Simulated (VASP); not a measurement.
# Si24BH10Cl3 in VASP: notebook

The runs below take Si24BH10Cl3 through single point, with PBEsol.

All numbers are computed with VASP 6.6.1; they aren't measurements. Logs are shortened: lines on timing, memory, paths and dates and some standing lists are left out, and cuts for length are marked.

### Step 1. The cell of the first run

The cell holds a slab with vacuum, 38 atoms: a = 11.519 Å, b = 7.679 Å, c = 18.869 Å, α = 90.00°, β = 90.00°, γ = 60.00°.

### Step 2. Single point, PBEsol

Contents of INCAR:

```
PREC     = Accurate       # precision mode
ENCUT    = 520            # plane-wave cutoff, eV
EDIFF    = 1E-7           # SCF threshold, eV
ISMEAR   = 0              # smearing method
SIGMA    = 0.02           # smearing width, eV
LREAL    = Auto         
LASPH    = True           # aspherical terms in the spheres
NELM     = 100            # most SCF steps
ALGO     = Normal         # electronic algorithm
ISIF     = 2              # what is computed and relaxed
LWAVE    = False          # write WAVECAR
LCHARG   = False          # write CHGCAR
GGA      = PS             # functional
NBANDS   = 90             # bands
```

Contents of KPOINTS:

```
Automatic mesh
0
Gamma
  1 2 1
```

Contents of POSCAR:

```
Si24BH10Cl3
1.0
   11.5187690000      0.0000000000      0.0000000000
    3.8395900000      6.6503650000      0.0000000000
    0.0000000000      0.0000000000     18.8687650000
H Si B Cl
10 24 1 3
Direct
    0.1111111291      0.1666666416      0.0529976392
    0.4444444914      0.1666666416      0.0529976392
    0.7777778537      0.1666666416      0.0529976392
    0.1111111040      0.6666667168      0.0529976392
    0.4444444663      0.6666667168      0.0529976392
    0.7777777418      0.6666667168      0.0529976392
    0.5226694893     -0.0332345668      0.4329549390
    0.0162256390      0.4749058134      0.4177546861
    0.3322346448      0.4782062338      0.4173199465
    0.6582220640      0.4821694749      0.4165103545
    0.1111111291      0.1666666416      0.1324940981
    0.4444444914      0.1666666416      0.1324940981
    0.7777778537      0.1666666416      0.1324940981
    0.1111111040      0.6666667168      0.1324940981
    0.4444444663      0.6666667168      0.1324940981
    0.7777777418      0.6666667168      0.1324940981
   -0.1112014924      0.3320097468      0.1738675001
    0.2221235422      0.3332556935      0.1705179433
    0.5551839551      0.3316860052      0.1729593325
   -0.1107292990      0.8346665183      0.1767457489
    0.2199140977      0.8358223947      0.1767588923
    0.5556979488      0.8323570210      0.1715837788
   -0.1150816314      0.3288827004      0.2990023459
    0.2153416826      0.3326670040      0.2944306636
    0.5550830653      0.3125467550      0.2969039044
   -0.1157868191      0.8359464481      0.3050985054
    0.2062924609      0.8285615902      0.3066125419
    0.5611167292      0.8143689858      0.2962789563
   -0.0205405978      0.0197040313      0.3577509710
    0.3316068055     -0.0136189517      0.3103654108
    0.6619398123     -0.0139243485      0.3480571728
   -0.0038010187      0.4954234843      0.3391071435
    0.3327937014      0.4861160252      0.3377880322
    0.6617207814      0.4828753008      0.3373321995
    0.6243770745      0.9478433139      0.4619332002
    0.9213092816      0.1205225578      0.4684679681
    0.7477951405      0.6942997866      0.4871660122
    0.5836717115      1.1302778118      0.5306732582
```

Potentials or basis: VASP PAW PBE potentials, release 64 (H, Si, B, Cl).

Started as:

```console
cat potpaw_PBE.64/H/POTCAR potpaw_PBE.64/Si/POTCAR potpaw_PBE.64/B/POTCAR potpaw_PBE.64/Cl/POTCAR > POTCAR
mpirun -np 1 vasp_std > vasp.out
```

OUTCAR:

```text
PREC = Accurate
   ENCUT = 520
   EDIFF = 1E-7
   ISMEAR = 0
   LREAL = Auto
   LASPH = True
   NELM = 100
   ISIF = 2
   GGA = PS

 ion  position               nearest neighbor table
   1  0.111  0.167  0.053-  11 1.50
   2  0.444  0.167  0.053-  12 1.50
   3  0.778  0.167  0.053-  13 1.50
   4  0.111  0.667  0.053-  14 1.50
   5  0.444  0.667  0.053-  15 1.50
   6  0.778  0.667  0.053-  16 1.50
   7  0.523  0.967  0.433-  35 1.23
   8  0.016  0.475  0.418-  32 1.50
   9  0.332  0.478  0.417-  33 1.50
  10  0.658  0.482  0.417-  34 1.49
  11  0.111  0.167  0.132-   1 1.50  18 2.33  17 2.35  21 2.35
  12  0.444  0.167  0.132-   2 1.50  19 2.33  18 2.33  22 2.34
  13  0.778  0.167  0.132-   3 1.50  17 2.34  19 2.35  20 2.36
  14  0.111  0.667  0.132-   4 1.50  18 2.33  21 2.36  20 2.37
  15  0.444  0.667  0.132-   5 1.50  22 2.33  19 2.35  21 2.39
  16  0.778  0.667  0.132-   6 1.50  22 2.33  17 2.36  20 2.38
[... 11 lines left out ...]
  28  0.561  0.814  0.296-  30 2.30  34 2.34  22 2.36  31 2.36
  29  0.979  0.020  0.358-  36 2.21  23 2.34  26 2.39  27 2.47
  30  0.332  0.986  0.310-  27 2.30  28 2.30  24 2.32
  31  0.662  0.986  0.348-  35 2.24  28 2.36  26 2.36  25 2.38
  32  0.996  0.495  0.339-   8 1.50  24 2.34  23 2.34  26 2.35
  33  0.333  0.486  0.338-   9 1.50  24 2.34  25 2.35  27 2.36
  34  0.662  0.483  0.337-  10 1.49  25 2.33  28 2.34  23 2.34
  35  0.624  0.948  0.462-   7 1.23  38 1.79  37 1.81  31 2.24
  36  0.921  0.121  0.468-  29 2.21
  37  0.748  0.694  0.487-  35 1.81
  38  0.584  0.130  0.531-  35 1.79

  LATTYP: Found a simple monoclinic cell.
 ALAT       =     7.6791800344
 B/A-ratio  =     2.4571327818
 C/A-ratio  =     1.3228755546
 COS(beta)  =    -0.1889823052

  Lattice vectors:

 A1 = (   3.8395900000,   6.6503650000,   0.0000000000)
 A2 = (   0.0000000000,   0.0000000000,  18.8687650000)
 A3 = (   7.6791790000,  -6.6503650000,   0.0000000000)

Analysis of symmetry for initial positions (statically):
=====================================================================
 Subroutine PRICEL returns:
 Original cell was already a primitive cell.

 Routine SETGRP: Setting up the symmetry group for a
 simple monoclinic supercell.

 Subroutine GETGRP returns: Found  1 space group operations
 (whereof  1 operations were pure point group operations)
 out of a pool of  4 trial point group operations.

The static configuration has the point symmetry C_1 .

Analysis of symmetry for dynamics (positions and initial velocities):
=====================================================================
 Subroutine PRICEL returns:
 Original cell was already a primitive cell.

 Routine SETGRP: Setting up the symmetry group for a
 simple monoclinic supercell.

 Subroutine GETGRP returns: Found  1 space group operations
 (whereof  1 operations were pure point group operations)
 out of a pool of  4 trial point group operations.

The dynamic configuration has the point symmetry C_1 .

 Subroutine INISYM returns: Found  1 space group operations
 (whereof  1 operations are pure point group operations),
 and found     1 'primitive' translations

----------------------------------------------------------------------------------------

                                     Primitive cell

  volume of cell :    1445.4232

  direct lattice vectors                    reciprocal lattice vectors
    11.518769000  0.000000000  0.000000000     0.086814832 -0.050122567  0.000000000
     3.839590000  6.650365000  0.000000000     0.000000000  0.150367687  0.000000000
     0.000000000  0.000000000 18.868765000     0.000000000  0.000000000  0.052997639

  length of vectors
    11.518769000  7.679180034 18.868765000     0.100245134  0.150367687  0.052997639

  position of ions in fractional coordinates (direct lattice)
     0.111111129  0.166666642  0.052997639
     0.444444491  0.166666642  0.052997639
     0.777777854  0.166666642  0.052997639
     0.111111104  0.666666717  0.052997639
     0.444444466  0.666666717  0.052997639
     0.777777742  0.666666717  0.052997639
[... 30 lines left out ...]
     0.747795141  0.694299787  0.487166012
     0.583671712  0.130277812  0.530673258

  ion indices of the primitive-cell ions
   primitive index   ion index
                 1           1
                 2           2
                 3           3
                 4           4
                 5           5
                 6           6
[... 30 lines left out ...]
                37          37
                38          38

----------------------------------------------------------------------------------------

 KPOINTS: Automatic mesh

Automatic generation of k-mesh.
 Grid dimensions read from file:
 generate k-points for:    1    2    1

 Generating k-lattice:

  Cartesian coordinates                     Fractional coordinates (reciprocal lattice)
     0.086814832 -0.050122567  0.000000000     1.000000000  0.000000000  0.000000000
     0.000000000  0.075183843  0.000000000     0.000000000  0.500000000  0.000000000
     0.000000000  0.000000000  0.052997639     0.000000000  0.000000000  1.000000000

  Length of vectors
     0.100245134  0.075183843  0.052997639

  Shift w.r.t. Gamma in fractional coordinates (k-lattice)
     0.000000000  0.000000000  0.000000000

 Subroutine IBZKPT returns following result:
 ===========================================

 Found      2 irreducible k-points:

 Following reciprocal coordinates:
            Coordinates               Weight
  0.000000  0.000000  0.000000      1.000000
  0.000000  0.500000  0.000000      1.000000
   k-points           NKPTS =      2   k-points in BZ     NKDIM =      2   number of bands    NBANDS=     90
   number of dos      NEDOS =    301   number of ions     NIONS =     38
   total plane-waves  NPLWV = 756000
   dimension x,y,z NGX =    90 NGY =   60 NGZ =  140
   dimension x,y,z NGXF=   180 NGYF=  120 NGZF=  280
   ions per type =              10  24   1   3
   NGX,Y,Z   is equivalent  to a cutoff of  12.99, 12.99, 12.33 a.u.
   NGXF,Y,Z  is equivalent  to a cutoff of  25.98, 25.98, 24.67 a.u.
 SYSTEM =  unknown system
   PREC   = accura    normal or accurate (medium, high low for compatibility)
   ISTART =      0    job   : 0-new  1-cont  2-samecut
   ICHARG =      2    charge: 1-file 2-atom 10-const
   ISPIN  =      1    spin polarized calculation?
   LNONCOLLINEAR =      F non collinear calculations
   LSORBIT =      F    spin-orbit coupling
   LASPH  =      T    aspherical Exc in radial PAW
   ENCUT  =  520.0 eV  38.22 Ry    6.18 a.u.  21.42 14.28 35.08*2*pi/ulx,y,z
   NELM   =    100;   NELMIN=  2; NELMDL= -5     # of ELM steps
   EDIFF  = 0.1E-06   stopping-criterion for ELM
   LREAL  =      T    real-space projection
   EDIFFG = 0.1E-05   stopping-criterion for IOM
   NSW    =      0    number of steps for IOM
   IBRION =     -1    ionic relax: 0-MD 1-quasi-New 2-CG
   NFREE  =      0    steps in history (QN), initial steepest desc. (CG)
   ISIF   =      2    stress and relaxation
   ISYM   =      2    0-nonsym 1-usesym 2-fastsym
   POTIM  = 0.5000    time-step for ionic-motion
   TEBEG  =    0.0;   TEEND  =   0.0 temperature during run
   PSTRESS=    0.0 pullay stress
   NELECT =     130.0000    total number of electrons
   NUPDOWN=      -1.0000    fix difference up-down
   EMIN   =  10.00;   EMAX   =-10.00  energy-range for DOS
   EFERMI =   0.00;   METHOD = LEGACY
   ISMEAR =     0;   SIGMA  =   0.02  broadening in eV -4-tet -1-fermi 0-gaus
   EFERMI_NEDOS =   21; number of points for ismear=-14 and -15
   IALGO  =     38    algorithm
   IMIX   =      4    mixing-type and parameters
     AMIX     =   0.40;   BMIX     =  1.00
     AMIX_MAG =   1.60;   BMIX_MAG =  1.00
  volume/ion in A,a.u.               =      38.04       256.69
  Fermi-wavevector in a.u.,A,eV,Ry     =   0.733484  1.386085  7.319928  0.538000
  Thomas-Fermi vector in A             =   1.826204
   LORBIT       =      0    0 simple, 1 ext, 2 COOP (PROOUT), +10 PAW based schemes
   GGA     = PS    functional components
   LHFCALC =     F    Hartree Fock is set to
   AEXX    =    0.0000 exact exchange contribution
   IVDW    =     0    specifies the selected vdW correction
   LEPSILON=     F    determine dielectric tensor
   LRPA    =     F    only Hartree local field effects (RPA)
 non-spin polarized calculation
 Gauss-broadening in eV      SIGMA  =   0.02
  energy-cutoff  :      520.00
  volume of cell :     1445.42
 maximum number of plane-waves:     38958
 NGX is ok and might be reduce to    90
   NGX = 43   NGY = 29   NGZ = 71

 number of electron     130.0000003 magnetization

 Free energy of the ion-electron system (eV)
  ---------------------------------------------------
  ext. energy  EPLUGINS =         0.00000000
  ---------------------------------------------------
  free energy    TOTEN  =      -181.54231079 eV

  energy without entropy =     -181.54231079  energy(sigma->0) =     -181.54231079

 E-fermi :  -1.0160     XC(G=0):  -4.6764

 val. band max:       -1.1361121000   @ k =   0.0000   0.0000   0.0000
 cond. band min:      -0.7870996142   @ k =   0.0000   0.0000   0.0000
 fundamental gap:      0.3490124859
 Fermi energy:        -1.0160442977

 k-point     1 :       0.0000    0.0000    0.0000
  band No.  band energies     occupation
      1     -16.5781      2.00000
      2     -16.4659      2.00000
      3     -15.7186      2.00000
      4     -12.5370      2.00000
      5     -11.3890      2.00000
      6     -11.3326      2.00000
[... 69 lines left out ...]
     76       1.4053      0.00000
     77       1.4442      0.00000

 k-point     2 :       0.0000    0.5000    0.0000
  band No.  band energies     occupation
      1     -16.5689      2.00000
      2     -16.4751      2.00000
      3     -15.7189      2.00000
      4     -11.8993      2.00000
      5     -11.8075      2.00000
      6     -11.5075      2.00000
[... 69 lines left out ...]
     76       1.7165      0.00000
     77       1.7745      0.00000
 [bands above 77 left out]

------------------------ aborting loop because EDIFF is reached ----------------------------------------

  FORCE on cell =-STRESS in cart. coord.  units (eV):
  Direction    XX          YY          ZZ          XY          YZ          ZX
  --------------------------------------------------------------------------------------
  -------------------------------------------------------------------------------------
  Total        8.6095547     -2.7518802    -11.3173517      1.6467272     -1.0628200      1.5428683
  in kB        9.5432488     -3.0503177    -12.5447025      1.8253125     -1.1780813      1.7101902
  external PRESSURE =      -2.0172572 kB  Pullay stress =       0.0000000 kB

 VOLUME and BASIS-vectors are now :
 -----------------------------------------------------------------------------
  energy-cutoff  :      520.00
  volume of cell :     1445.42
      direct lattice vectors                 reciprocal lattice vectors
    11.518769000  0.000000000  0.000000000     0.086814832 -0.050122567  0.000000000
     3.839590000  6.650365000  0.000000000     0.000000000  0.150367687  0.000000000
     0.000000000  0.000000000 18.868765000     0.000000000  0.000000000  0.052997639

 POSITION                                       TOTAL-FORCE (eV/Angst)
 -----------------------------------------------------------------------------------
      1.91979      1.10839      1.00000        -0.045682     -0.091620     -0.102086
      5.75939      1.10839      1.00000        -0.037744     -0.038942     -0.127657
      9.59898      1.10839      1.00000         0.008261     -0.042459     -0.100306
      3.83959      4.43358      1.00000         0.026663      0.116805     -0.092745
      7.67918      4.43358      1.00000        -0.166428      0.060198     -0.100115
     11.51877      4.43358      1.00000         0.104443      0.006988     -0.087652
[... 30 lines left out ...]
     11.27951      4.61735      9.19222         0.065281      0.084520     -0.155476
      7.22339      0.86639     10.01315         0.204121      0.127026     -0.331199
 -----------------------------------------------------------------------------------
    total drift:                                0.006394     -0.003785      0.009476

  FREE ENERGIE OF THE ION-ELECTRON SYSTEM (eV)
  ---------------------------------------------------
  free  energy   TOTEN  =      -181.5423107917 eV

  energy  without entropy=     -181.5423107917  energy(sigma->0) =     -181.54231079
```

It took 29 min on 1 thread of Intel Xeon 8259CL, shared host; peak memory 1.5 GiB.

Results:

- Free energy: -181.5423 eV
- Largest force: 1.969 eV/Å
- Band gap on the k mesh: 0.35 eV

Forces in eV/Å, atoms in the order of the input:
```
H   -0.046 -0.092 -0.102
H   -0.038 -0.039 -0.128
H    0.008 -0.042 -0.100
H    0.027  0.117 -0.093
H   -0.166  0.060 -0.100
H    0.104  0.007 -0.088
H   -0.564 -0.106  0.189
H   -0.031  0.000  0.061
H   -0.016 -0.027  0.044
H   -0.005  0.044  0.027
Si  -0.146 -0.009  0.264
Si   0.066 -0.069  0.017
Si  -0.019 -0.132  0.287
Si  -0.130  0.192  0.322
Si  -0.139 -0.096  0.524
Si   0.260 -0.051  0.453
Si   0.001 -0.003 -0.008
Si  -0.001 -0.008  0.026
Si  -0.004  0.014  0.024
Si   0.033 -0.004  0.025
Si  -0.046 -0.007  0.030
Si  -0.006  0.015  0.039
Si  -0.012  0.158 -0.002
Si   0.001  0.043  0.043
Si   0.022 -0.041  0.019
Si  -0.046  0.075  0.024
Si   0.074  0.029  0.089
Si   0.132  0.105  0.067
Si  -0.066  0.183  0.007
Si   0.113  0.042  0.181
Si   0.038  0.055  0.485
Si   0.016  0.074  0.040
Si   0.026  0.003  0.032
Si  -0.047  0.089  0.005
B   -0.063  0.129 -0.526
Cl   0.400 -0.920 -1.694
Cl   0.065  0.085 -0.155
Cl   0.204  0.127 -0.331
```

Caveat: the k points lie up to 0.57 Å⁻¹ apart; there is no dipole correction, which matters where the two faces differ; semilocal functionals underestimate gaps, and a narrow one can read as zero; the PAW data sets were made with another functional, which shifts forces and pressure a little.

[end of part 1 of 2]
